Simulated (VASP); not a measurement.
Method: PBEsol GGA, VASP's PBE PAW potentials (set 64) (plane waves; VASP).

VASP input:

### INCAR
```
LASPH=.TRUE.
EDIFF=1E-6   ! SCF stop (eV)
LCHARG=.FALSE.
ISMEAR=0   ! Gaussian
GGA=PS
ENCUT=500
LREAL=.FALSE.
ALGO=Normal   ! blocked Davidson
SYSTEM=Mg2Si
EDIFFG=-0.02   ! ionic stop
NELM=100   ! most electronic steps
NSW=40   ! most ionic steps
LWAVE=.FALSE.
PREC=Accurate
ISIF=3
SIGMA=0.05
IBRION=2   ! conjugate gradients
```

KPOINTS:
```
Automatic mesh
0
Gamma
6 6 6
0 0 0
```

### POSCAR
```
Mg2Si
1
    0.0000000000     3.1607800822     3.1607800822
    3.1607800822     0.0000000000     3.1607800822
    3.1607800822     3.1607800822     0.0000000000
Mg Si
2 1
Direct
  0.2500000000   0.2500000000   0.2500000000
  0.7500000000   0.7500000000   0.7500000000
  0.0000000000   0.0000000000   0.0000000000
```

POTCAR, in this order: Mg Si (PBE.64 set). Program: vasp_std.

The run wrote:

**OSZICAR**
```
       N       E                     dE             d eps       ncg     rms          rms(c)
DAV:   1     0.408652128286E+01    0.40865E+01   -0.28482E+03   256   0.711E+02
DAV:   2    -0.991519206999E+01   -0.14002E+02   -0.13036E+02   352   0.641E+01
DAV:   3    -0.102066720285E+02   -0.29148E+00   -0.29148E+00   368   0.105E+01
DAV:   4    -0.102076577442E+02   -0.98572E-03   -0.98572E-03   376   0.619E-01
DAV:   5    -0.102076596224E+02   -0.18782E-05   -0.18781E-05   376   0.214E-02    0.353E+00
DAV:   6    -0.972884148130E+01    0.47882E+00   -0.11500E+00   264   0.444E+00    0.197E+00
DAV:   7    -0.965322584874E+01    0.75616E-01   -0.38465E-01   336   0.273E+00    0.890E-01
DAV:   8    -0.965010593753E+01    0.31199E-02   -0.10456E-02   272   0.719E-01    0.202E-01
DAV:   9    -0.965003930438E+01    0.66633E-04   -0.36808E-04   336   0.115E-01    0.133E-01
DAV:  10    -0.965005922158E+01   -0.19917E-04   -0.78879E-05   296   0.506E-02    0.699E-02
DAV:  11    -0.965005699066E+01    0.22309E-05   -0.37645E-06   328   0.117E-02    0.203E-02
DAV:  12    -0.965005660286E+01    0.38780E-06   -0.80236E-07   224   0.482E-03
   1 F= -.96500566E+01 E0= -.96499150E+01  d E =-.965006E+01
```

File OUTCAR:
```
------------------------ aborting loop because EDIFF is reached ----------------------------------------
  FORCE on cell =-STRESS in cart. coord.  units (eV):
  Direction    XX          YY          ZZ          XY          YZ          ZX
  --------------------------------------------------------------------------------------
  Total        0.0246375      0.0246375      0.0246375     -0.0000000     -0.0000000      0.0000000
  in kB        0.6250218      0.6250218      0.6250218     -0.0000000     -0.0000000      0.0000000
  external PRESSURE =       0.6250218 kB  Pullay stress =       0.0000000 kB
  volume of cell :       63.16
      direct lattice vectors                 reciprocal lattice vectors
     0.000000000  3.160780082  3.160780082    -0.158188797  0.158188797  0.158188797
     3.160780082  0.000000000  3.160780082     0.158188797 -0.158188797  0.158188797
     3.160780082  3.160780082  0.000000000     0.158188797  0.158188797 -0.158188797
  FREE ENERGIE OF THE ION-ELECTRON SYSTEM (eV)
  ---------------------------------------------------
  free  energy   TOTEN  =        -9.6500566029 eV

  energy  without entropy=       -9.6497733109  energy(sigma->0) =       -9.64991496

 reached required accuracy - stopping structural energy minimisation
```
(Selected blocks of OUTCAR.)

The compound is Mg2Si in the antifluorite structure. It was relaxed first.
